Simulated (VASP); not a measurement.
# Sn3Pb5Se8 (R-3m) in VASP: further runs

One crystal, Sn3Pb5Se8, is run at these levels: PBEsol, r2SCAN, TB-mBJ; tasks: band structure.

Everything below comes from runs of VASP 6.6.1. Logs are shortened: lines on timing, memory, paths and dates and some standing lists are left out, and cuts for length are marked.

### Step 1. The structure

Symmetry: R-3m, No. 166, trigonal system. Conventional cell: a = 8.553 Å, b = 8.553 Å, c = 20.954 Å, α = 90.00°, β = 90.00°, γ = 120.00°. Around Sn (site symmetry 2/m) lie 6 Se at 2.99 Å. Around Pb (site symmetry -3m) lie 6 Se at 3.02 Å. Pb (site symmetry -3m) is surrounded by 6 Se at 3.02 Å. Pb (site symmetry 2/m) is surrounded by 6 Se at 3.06 Å. Se (site symmetry m) has 2 Sn at 2.99 Å and 4 Pb at 3.02 to 3.06 Å as nearest neighbours. Around Se (site symmetry 3m) lie 3 Sn at 2.99 Å and 3 Pb at 3.06 Å.

The cell was built by a generator and needn't be a form met in nature.

### Step 2. Band structure, PBEsol

INCAR reads:

```
SYSTEM = Sn3Pb5Se8
ALGO = Normal
EDIFF = 1E-6
ENCUT = 520
GGA = PS
ICORELEVEL = 1
ISIF = 2
ISMEAR = 0
KPAR = 4
LASPH = .True.
LCHARG = .False.
LREAL = .False.
LWAVE = .False.
NBANDS = 94
NELM = 80
PREC = Accurate
SIGMA = 0.03
```

KPOINTS reads:

```
k-points
0
Gamma
  6 6 5
  0 0 0
```

POSCAR reads:

```
Sn3Pb5Se8                               
1.0
    0.0000000000      6.0480701554     -6.0480701554
   -6.0480701554     -0.0000000000     -6.0480701554
   -6.0486465227      6.0486465227      0.0005763673
  Sn              Pb              Se            
     3     5     8
Direct
     0.5000000000000000    0.5000000000000000    0.0000000000000000
     1.0000000000000000    0.5000000000000000    0.0000000000000000
     0.5000000000000000    1.0000000000000000    0.0000000000000000
     1.0000000000000000    1.0000000000000000    0.0000000000000000
     0.5000000000000000    0.5000000000000000    0.5000000000000000
     1.0000000000000000    0.5000000000000000    0.5000000000000000
     0.5000000000000000    1.0000000000000000    0.5000000000000000
     1.0000000000000000    1.0000000000000000    0.5000000000000000
     0.7499994581171673    0.7499994581171673    0.2444674358514445
     0.2555336479142208    0.7499994581171673    0.2444674358514445
     0.7499994581171673    0.2555336479142208    0.2444674358514445
     0.2527426972717519    0.2527426972717519    0.2417719081847443
     0.7472573027282481    0.7472573027282481    0.7582280918152556
     0.2500005418828327    0.7444663520857792    0.7555325641485554
     0.7444663520857792    0.2500005418828327    0.7555325641485554
     0.2500005418828327    0.2500005418828327    0.7555325641485554
```

KPOINTS_OPT reads:

```
explicit points
6
Reciprocal
 0.0000000000  0.0000000000  0.0000000000 1
 0.3750000000  0.3750000000  0.7500000000 1
 0.5000000000  0.5000000000  0.5000000000 1
 0.6250000000  0.2500000000  0.6250000000 1
 0.5000000000  0.2500000000  0.7500000000 1
 0.5000000000  0.0000000000  0.5000000000 1
```

Potentials or basis: VASP PAW PBE potentials, release 64 (Sn_d, Pb_d, Se).

Command:

```bash
$ cat potpaw_PBE.64/Sn_d/POTCAR potpaw_PBE.64/Pb_d/POTCAR potpaw_PBE.64/Se/POTCAR > POTCAR
$ mpirun -np 4 vasp_std > vasp.out
```

OUTCAR:

```text
SYSTEM = Sn3Pb5Se8
   EDIFF = 1E-6
   ENCUT = 520
   GGA = PS
   ISIF = 2
   ISMEAR = 0
   LASPH = .True.
   LREAL = .False.
   NELM = 80
   PREC = Accurate

 ion  position               nearest neighbor table
   1  0.500  0.500  0.000-  10 2.99  11 2.99  14 2.99  15 2.99  12 2.99  13 2.99
   2  0.000  0.500  0.000-   9 2.99  16 2.99  14 2.99  11 2.99  12 2.99  13 2.99
   3  0.500  0.000  0.000-   9 2.99  16 2.99  15 2.99  10 2.99  12 2.99  13 2.99
   4  0.000  0.000  0.000-   9 3.02  10 3.02  11 3.02  14 3.02  15 3.02  16 3.02
   5  0.500  0.500  0.500-   9 3.02  16 3.02  11 3.02  14 3.02  15 3.02  10 3.02
   6  0.000  0.500  0.500-  12 3.06  13 3.06  10 3.06  15 3.06   9 3.06  16 3.06
[... 8 lines left out ...]
  15  0.744  0.250  0.756-   1 2.99   3 2.99   5 3.02   4 3.02   6 3.06   8 3.06
  16  0.250  0.250  0.756-   2 2.99   3 2.99   5 3.02   4 3.02   6 3.06   7 3.06

  LATTYP: Found a trigonal (rhomboedric) cell.
 ALAT       =     8.5540779658
 COS(alpha) =     0.5000952864

  Lattice vectors:

 A1 = (  -6.0486465227,   0.0005763673,   6.0486465227)
 A2 = (  -0.0005763673,   6.0486465227,   6.0486465227)
 A3 = (  -6.0486465227,   6.0486465227,   0.0005763673)

Analysis of symmetry for initial positions (statically):
=====================================================================
 Subroutine PRICEL returns:
 Original cell was already a primitive cell.

 Routine SETGRP: Setting up the symmetry group for a
 trigonal (rhombohedral) supercell.

 Subroutine GETGRP returns: Found 12 space group operations
 (whereof 12 operations were pure point group operations)
 out of a pool of 12 trial point group operations.

The static configuration has the point symmetry D_3d.

Analysis of symmetry for dynamics (positions and initial velocities):
=====================================================================
 Subroutine PRICEL returns:
 Original cell was already a primitive cell.

 Routine SETGRP: Setting up the symmetry group for a
 trigonal (rhombohedral) supercell.

 Subroutine GETGRP returns: Found 12 space group operations
 (whereof 12 operations were pure point group operations)
 out of a pool of 12 trial point group operations.

The dynamic configuration has the point symmetry D_3d.

[... 192 lines left out ...]
  ---------------------------------------------------
  free energy    TOTEN  =       -71.44674179 eV

  energy without entropy =      -71.44646217  energy(sigma->0) =      -71.44660198

 the core state eigenenergies are
   1-  1s -28997.6395  2s  -4369.0984  2p  -3920.7253  3s   -835.2849  3p   -688.8332
       3d   -463.5494  4s   -124.1355  4p    -79.9088
   2-  1s -28997.6395  2s  -4369.0984  2p  -3920.7253  3s   -835.2849  3p   -688.8332
       3d   -463.5494  4s   -124.1355  4p    -79.9088
   3-  1s -28997.6395  2s  -4369.0984  2p  -3920.7253  3s   -835.2849  3p   -688.8332
       3d   -463.5494  4s   -124.1355  4p    -79.9088
   4-  1s -88082.2203  2s -15743.7185  2p -13498.4813  3s  -3771.9724  3p  -3128.5101
       3d  -2473.5615  4s   -846.5037  4p   -635.7114  4d   -392.0992  4f   -123.1318
       5s   -134.3176  5p    -76.0193
   5-  1s -88082.2203  2s -15743.7185  2p -13498.4813  3s  -3771.9724  3p  -3128.5101
       3d  -2473.5615  4s   -846.5037  4p   -635.7114  4d   -392.0992  4f   -123.1318
       5s   -134.3176  5p    -76.0193
   6-  1s -88082.2804  2s -15743.7768  2p -13498.5397  3s  -3772.0284  3p  -3128.5660
       3d  -2473.6177  4s   -846.5561  4p   -635.7634  4d   -392.1508  4f   -123.1830
       5s   -134.3624  5p    -76.0619
   7-  1s -88082.2804  2s -15743.7768  2p -13498.5397  3s  -3772.0284  3p  -3128.5660
       3d  -2473.6177  4s   -846.5561  4p   -635.7634  4d   -392.1508  4f   -123.1830
[... 6 lines left out ...]
  10-  1s -12492.1889  2s  -1595.6986  2p  -1402.0483  3s   -202.3618  3p   -141.8329
       3d    -42.0192
  11-  1s -12492.1889  2s  -1595.6986  2p  -1402.0483  3s   -202.3618  3p   -141.8329
       3d    -42.0192
  12-  1s -12492.2322  2s  -1595.7376  2p  -1402.0879  3s   -202.3950  3p   -141.8659
       3d    -42.0515
  13-  1s -12492.2322  2s  -1595.7376  2p  -1402.0879  3s   -202.3950  3p   -141.8659
       3d    -42.0515
  14-  1s -12492.1889  2s  -1595.6986  2p  -1402.0483  3s   -202.3618  3p   -141.8329
       3d    -42.0192
  15-  1s -12492.1889  2s  -1595.6986  2p  -1402.0483  3s   -202.3618  3p   -141.8329
       3d    -42.0192
  16-  1s -12492.1889  2s  -1595.6986  2p  -1402.0483  3s   -202.3618  3p   -141.8329
       3d    -42.0192

 E-fermi :   5.3902     XC(G=0):  -9.8197

 val. band max:        5.3805531576   @ k =   0.0000   0.0000   0.0000
 cond. band min:       5.6385782333   @ k =   0.0000   0.0000   0.0000
 fundamental gap:      0.2580250758
 Fermi energy:         5.3902133516

 k-point     1 :       0.0000    0.0000    0.0000
  band No.  band energies     occupation
      1     -16.0644      2.00000
      2     -16.0585      2.00000
      3     -16.0585      2.00000
      4     -16.0484      2.00000
      5     -16.0484      2.00000
      6     -16.0474      2.00000
[... 2269 lines left out ...]
     91       8.6845      0.00000
     92       8.7113      0.00000

 [... further k-points ...]

 [bands above 92 left out]

------------------------ aborting loop because EDIFF is reached ----------------------------------------

  FORCE on cell =-STRESS in cart. coord.  units (eV):
  Direction    XX          YY          ZZ          XY          YZ          ZX
  --------------------------------------------------------------------------------------
  -------------------------------------------------------------------------------------
  Total       -0.1260525     -0.1260525     -0.1260525     -0.0183546      0.0183546     -0.0183546
  in kB       -0.4563727     -0.4563727     -0.4563727     -0.0664528      0.0664528     -0.0664528
  external PRESSURE =      -0.4563727 kB  Pullay stress =       0.0000000 kB

 VOLUME and BASIS-vectors are now :
 -----------------------------------------------------------------------------
  energy-cutoff  :      520.00
  volume of cell :      442.53
      direct lattice vectors                 reciprocal lattice vectors
     0.000000000  6.048070155 -6.048070155     0.082667060  0.082674937 -0.082667060
    -6.048070155  0.000000000 -6.048070155    -0.082674937 -0.082667060 -0.082667060
    -6.048646523  6.048646523  0.000576367    -0.082659183  0.082659183  0.082659183

 POSITION                                       TOTAL-FORCE (eV/Angst)
 -----------------------------------------------------------------------------------
     -3.02404      3.02404     -6.04807         0.000000      0.000000      0.000000
     -3.02404      0.00000     -3.02404         0.000000      0.000000      0.000000
      0.00000      3.02404     -3.02404         0.000000      0.000000      0.000000
      0.00000      0.00000      0.00000        -0.000000     -0.000000     -0.000000
     -6.04836      6.04836     -6.04778         0.000000      0.000000      0.000000
     -6.04836      3.02432     -3.02375         0.000000      0.000000      0.000000
[... 8 lines left out ...]
     -6.08197      9.07253     -6.01417        -0.001541     -0.000021      0.001541
     -6.08197      6.08197     -3.02361        -0.001541      0.001541     -0.000021
 -----------------------------------------------------------------------------------
    total drift:                               -0.000000      0.000000     -0.000000

  FREE ENERGIE OF THE ION-ELECTRON SYSTEM (eV)
  ---------------------------------------------------
  free  energy   TOTEN  =       -71.4467417934 eV

  energy  without entropy=      -71.4464621666  energy(sigma->0) =      -71.44660198
```

Run time: 17 min. Hardware: 4 MPI ranks of Intel Xeon Platinum 8259CL at 2.50GHz (Skylake/Cascade Lake), shared host; peak memory 2.5 GiB.

Results:

- Free energy: -71.4467 eV
- Pressure: 0.0 GPa
- Band gap along the path: none (metal or under the smearing width)

Forces on the atoms (eV/Å):
```
Sn   0.000  0.000  0.000
Sn   0.000  0.000  0.000
Sn   0.000  0.000  0.000
Pb   0.000  0.000  0.000
Pb   0.000  0.000  0.000
Pb   0.000  0.000  0.000
Pb   0.000  0.000  0.000
Pb   0.000  0.000  0.000
Se   0.002 -0.002  0.000
Se   0.002  0.000 -0.002
Se   0.000 -0.002 -0.002
Se  -0.002  0.002  0.002
Se   0.002 -0.002 -0.002
Se   0.000  0.002  0.002
Se  -0.002  0.000  0.002
Se  -0.002  0.002  0.000
```

Core levels (eV, on the scale of the bands):
```tsv
atom	levels
1 Sn	1s -28997.6, 2s -4369.1, 2p -3920.7, 3s -835.3, 3p -688.8, 3d -463.5, 4s -124.1, 4p -79.9
2 Sn	1s -28997.6, 2s -4369.1, 2p -3920.7, 3s -835.3, 3p -688.8, 3d -463.5, 4s -124.1, 4p -79.9
3 Sn	1s -28997.6, 2s -4369.1, 2p -3920.7, 3s -835.3, 3p -688.8, 3d -463.5, 4s -124.1, 4p -79.9
4 Pb	1s -88082.2, 2s -15743.7, 2p -13498.5, 3s -3772.0, 3p -3128.5, 3d -2473.6, 4s -846.5, 4p -635.7, 4d -392.1, 4f -123.1, 5s -134.3, 5p -76.0
5 Pb	1s -88082.2, 2s -15743.7, 2p -13498.5, 3s -3772.0, 3p -3128.5, 3d -2473.6, 4s -846.5, 4p -635.7, 4d -392.1, 4f -123.1, 5s -134.3, 5p -76.0
6 Pb	1s -88082.3, 2s -15743.8, 2p -13498.5, 3s -3772.0, 3p -3128.6, 3d -2473.6, 4s -846.6, 4p -635.8, 4d -392.2, 4f -123.2, 5s -134.4, 5p -76.1
```

Caveat: the PAW data sets were made with another functional, which shifts forces and pressure a little; spin-orbit coupling is left out, which moves the levels of the heavy elements.

### Step 3. Band structure, PBEsol, spin-orbit coupling, no magnetisation

INCAR reads:

```
SYSTEM = Sn3Pb5Se8
ALGO = Normal
EDIFF = 1E-6
ENCUT = 520
GGA = PS
GGA_COMPAT = .False.
ISIF = 2
ISMEAR = 0
LASPH = .True.
LCHARG = .False.
LORBIT = 11
LREAL = .False.
LSORBIT = .True.
LWAVE = .False.
MAGMOM = 0 0 0 0 0 0 0 0 0 0 0 0 0 0 0 0 0 0 0 0 0 0 0 0 0 0 0 0 0 0 0 0 0 0 0 0 0 0 0 0 0 0 0 0 0 0 0 0
NBANDS = 188
NELM = 80
PREC = Accurate
SIGMA = 0.03
```

KPOINTS reads:

```
k-points
0
Gamma
  3 3 3
  0 0 0
```

POSCAR is that of step 2.

KPOINTS_OPT is that of step 2.

Potentials or basis: VASP PAW PBE potentials, release 64 (Sn_d, Pb_d, Se).

Command:

```bash
$ cat potpaw_PBE.64/Sn_d/POTCAR potpaw_PBE.64/Pb_d/POTCAR potpaw_PBE.64/Se/POTCAR > POTCAR
$ mpirun -np 4 vasp_ncl > vasp.out
```

It took 16 min on 4 MPI ranks of Intel Xeon Platinum 8259CL at 2.50GHz (Skylake/Cascade Lake), shared host; peak memory 0.7 GiB.

Results (log left out):

| Property | Result |
| --- | --- |
| Free energy | -73.9582 eV |
| Pressure | -0.6 GPa |
| Largest force | 0.034 eV/Å |
| Valence electrons inside the program's atomic spheres | Sn 12.05; Pb 11.88, 11.87; Se 3.79 |

Forces in eV/Å, atoms in the order of the input:
```
Sn   0.000  0.000  0.000
Sn   0.000  0.000  0.000
Sn   0.000  0.000  0.000
Pb   0.000  0.000  0.000
Pb   0.000  0.000  0.000
Pb   0.000  0.000  0.000
Pb   0.000  0.000  0.000
Pb   0.000  0.000  0.000
Se   0.023 -0.023  0.000
Se   0.023  0.000 -0.023
Se   0.000 -0.023 -0.023
Se   0.020 -0.020 -0.020
Se  -0.020  0.020  0.020
Se   0.000  0.023  0.023
Se  -0.023  0.000  0.023
Se  -0.023  0.023  0.000
```

Caveat: the PAW data sets were made with another functional, which shifts forces and pressure a little.

### Step 4. Band structure, r2SCAN

INCAR reads:

```
SYSTEM = Sn3Pb5Se8
ALGO = Normal
EDIFF = 1E-6
ENCUT = 520
ISIF = 2
ISMEAR = 0
KPAR = 4
LASPH = .True.
LCHARG = .False.
LMIXTAU = .True.
LREAL = .False.
LWAVE = .False.
METAGGA = R2SCAN
NBANDS = 94
NELM = 80
PREC = Accurate
SIGMA = 0.03
```

KPOINTS reads:

```
k-points
0
Gamma
  6 6 5
  0 0 0
```

POSCAR is that of step 3.

KPOINTS_OPT is that of step 3.

Potentials or basis: VASP PAW PBE potentials, release 64 (Sn_d, Pb_d, Se).

Command:

```bash
$ cat potpaw_PBE.64/Sn_d/POTCAR potpaw_PBE.64/Pb_d/POTCAR potpaw_PBE.64/Se/POTCAR > POTCAR
$ mpirun -np 4 vasp_std > vasp.out
```

OUTCAR:

```text
SYSTEM = Sn3Pb5Se8
   EDIFF = 1E-6
   ENCUT = 520
   ISIF = 2
   ISMEAR = 0
   LASPH = .True.
   LREAL = .False.
   METAGGA = R2SCAN
   NELM = 80
   PREC = Accurate

 ion  position               nearest neighbor table
   1  0.500  0.500  0.000-  10 2.99  11 2.99  14 2.99  15 2.99  12 2.99  13 2.99
   2  0.000  0.500  0.000-   9 2.99  16 2.99  14 2.99  11 2.99  12 2.99  13 2.99
   3  0.500  0.000  0.000-   9 2.99  16 2.99  15 2.99  10 2.99  12 2.99  13 2.99
   4  0.000  0.000  0.000-   9 3.02  10 3.02  11 3.02  14 3.02  15 3.02  16 3.02
   5  0.500  0.500  0.500-   9 3.02  16 3.02  11 3.02  14 3.02  15 3.02  10 3.02
   6  0.000  0.500  0.500-  12 3.06  13 3.06  10 3.06  15 3.06   9 3.06  16 3.06
[... 8 lines left out ...]
  15  0.744  0.250  0.756-   1 2.99   3 2.99   5 3.02   4 3.02   6 3.06   8 3.06
  16  0.250  0.250  0.756-   2 2.99   3 2.99   5 3.02   4 3.02   6 3.06   7 3.06

  LATTYP: Found a trigonal (rhomboedric) cell.
 ALAT       =     8.5540779658
 COS(alpha) =     0.5000952864

  Lattice vectors:

 A1 = (  -6.0486465227,   0.0005763673,   6.0486465227)
 A2 = (  -0.0005763673,   6.0486465227,   6.0486465227)
 A3 = (  -6.0486465227,   6.0486465227,   0.0005763673)

[... 233 lines left out ...]
  band No.  band energies     occupation
      1     -16.8529      2.00000
      2     -16.8463      2.00000
      3     -16.8462      2.00000
      4     -16.8346      2.00000
      5     -16.8346      2.00000
      6     -16.8336      2.00000
[... 2269 lines left out ...]
     91       8.9849      0.00000
     92       9.0330      0.00000

 [... further k-points ...]

 [bands above 92 left out]

------------------------ aborting loop because EDIFF is reached ----------------------------------------

  FORCE on cell =-STRESS in cart. coord.  units (eV):
  Direction    XX          YY          ZZ          XY          YZ          ZX
  --------------------------------------------------------------------------------------
  -------------------------------------------------------------------------------------
  Total        5.5789856      5.5789856      5.5789856     -0.0063236      0.0063236     -0.0063236
  in kB       20.1986940     20.1986940     20.1986940     -0.0228945      0.0228945     -0.0228945
  external PRESSURE =      20.1986940 kB  Pullay stress =       0.0000000 kB

 VOLUME and BASIS-vectors are now :
 -----------------------------------------------------------------------------
  energy-cutoff  :      520.00
  volume of cell :      442.53
      direct lattice vectors                 reciprocal lattice vectors
     0.000000000  6.048070155 -6.048070155     0.082667060  0.082674937 -0.082667060
    -6.048070155  0.000000000 -6.048070155    -0.082674937 -0.082667060 -0.082667060
    -6.048646523  6.048646523  0.000576367    -0.082659183  0.082659183  0.082659183

 POSITION                                       TOTAL-FORCE (eV/Angst)
 -----------------------------------------------------------------------------------
     -3.02404      3.02404     -6.04807        -0.000000     -0.000000      0.000000
     -3.02404      0.00000     -3.02404        -0.000000      0.000000      0.000000
      0.00000      3.02404     -3.02404        -0.000000      0.000000      0.000000
      0.00000      0.00000      0.00000        -0.000000      0.000000      0.000000
     -6.04836      6.04836     -6.04778        -0.000000      0.000000      0.000000
     -6.04836      3.02432     -3.02375        -0.000000      0.000000      0.000000
[... 8 lines left out ...]
     -6.08197      9.07253     -6.01417        -0.003562     -0.000195      0.003562
     -6.08197      6.08197     -3.02361        -0.003562      0.003562     -0.000195
 -----------------------------------------------------------------------------------
    total drift:                               -0.000000      0.000000     -0.000000

  FREE ENERGIE OF THE ION-ELECTRON SYSTEM (eV)
  ---------------------------------------------------
  free  energy   TOTEN  =      -479.1301372302 eV

  energy  without entropy=     -479.1296035906  energy(sigma->0) =     -479.12987041
```

OSZICAR:

```text
N       E                     dE             d eps       ncg     rms          rms(c)
DAV:   1     0.172644809259E+04    0.17264E+04   -0.70507E+04 10394   0.201E+03
DAV:   2    -0.799272900588E+02   -0.18064E+04   -0.17678E+04 10340   0.595E+02
DAV:   3    -0.469148934024E+03   -0.38922E+03   -0.36996E+03 12194   0.268E+02
[... 23 lines left out ...]
DAV:   2     0.256990644997E+05   -0.11009E+05     1128
DAV:   3     0.233528827861E+05   -0.23462E+04     1330
DAV:   4     0.231218855045E+05   -0.23100E+03     1344
DAV:   5     0.231103968652E+05   -0.11489E+02     1570
DAV:   6     0.231099811842E+05   -0.41568E+00     1690
DAV:   7     0.231099669603E+05   -0.14224E-01     1724
DAV:   8     0.231099662376E+05   -0.72268E-03     1696
DAV:   9     0.231099661902E+05   -0.47410E-04     1344
DAV:  10     0.231099661865E+05   -0.36634E-05      848
DAV:  11     0.231099661861E+05   -0.38530E-06      848
```

stdout:

```text
POSCAR found type information on POSCAR SnPbSe
 POSCAR found :  3 types and      16 ions
 scaLAPACK will be used
 -----------------------------------------------------------------------------
|                                                                             |
|                                                                             |
[... 23 lines left out ...]
 -----------------------------------------------------------------------------

 POSCAR, INCAR and KPOINTS ok, starting setup
 FFT: planning ... GRIDC
 FFT: planning ... GRID_SOFT
 FFT: planning ... GRID
 WAVECAR not read
 entering main loop
 Start KPOINTS_OPT (optional k-point list driver)
k-point batch [1-6\6]
```

Run time: 69 min. Hardware: 4 MPI ranks of Intel Xeon Platinum 8259CL at 2.50GHz (Skylake/Cascade Lake), shared host; peak memory 2.9 GiB.

Results:

* Free energy: -479.1301 eV
* Pressure: 2.0 GPa
* Largest force: 0.005 eV/Å
* Band gap along the path: none (metal or under the smearing width)

Forces in eV/Å, atoms in the order of the input:
```
Sn   0.000  0.000  0.000
Sn   0.000  0.000  0.000
Sn   0.000  0.000  0.000
Pb   0.000  0.000  0.000
Pb   0.000  0.000  0.000
Pb   0.000  0.000  0.000
Pb   0.000  0.000  0.000
Pb   0.000  0.000  0.000
Se   0.004 -0.004  0.000
Se   0.004  0.000 -0.004
Se   0.000 -0.004 -0.004
Se   0.001 -0.001 -0.001
Se  -0.001  0.001  0.001
Se   0.000  0.004  0.004
Se  -0.004  0.000  0.004
Se  -0.004  0.004  0.000
```

Levels at points of the mesh, in eV from the Fermi level:
```csv
k point,band 77,band 78,band 79,band 80,band 81,band 82,band 83,band 84
"(0.00, 0.00, 0.00)",-0.45,-0.02,-0.01,0.01,0.01,0.01,0.02,0.02
"(0.50, 0.00, 0.00)",-2.43,-2.27,-1.40,-1.36,1.91,2.06,2.49,2.51
"(0.50, 0.50, 0.00)",-1.30,-0.96,-0.86,-0.79,1.08,1.13,1.16,1.17
```

Caveat: the PAW data sets were made with another functional, which shifts forces and pressure a little; spin-orbit coupling is left out, which moves the levels of the heavy elements.

(Continued in part 2 of 2.)
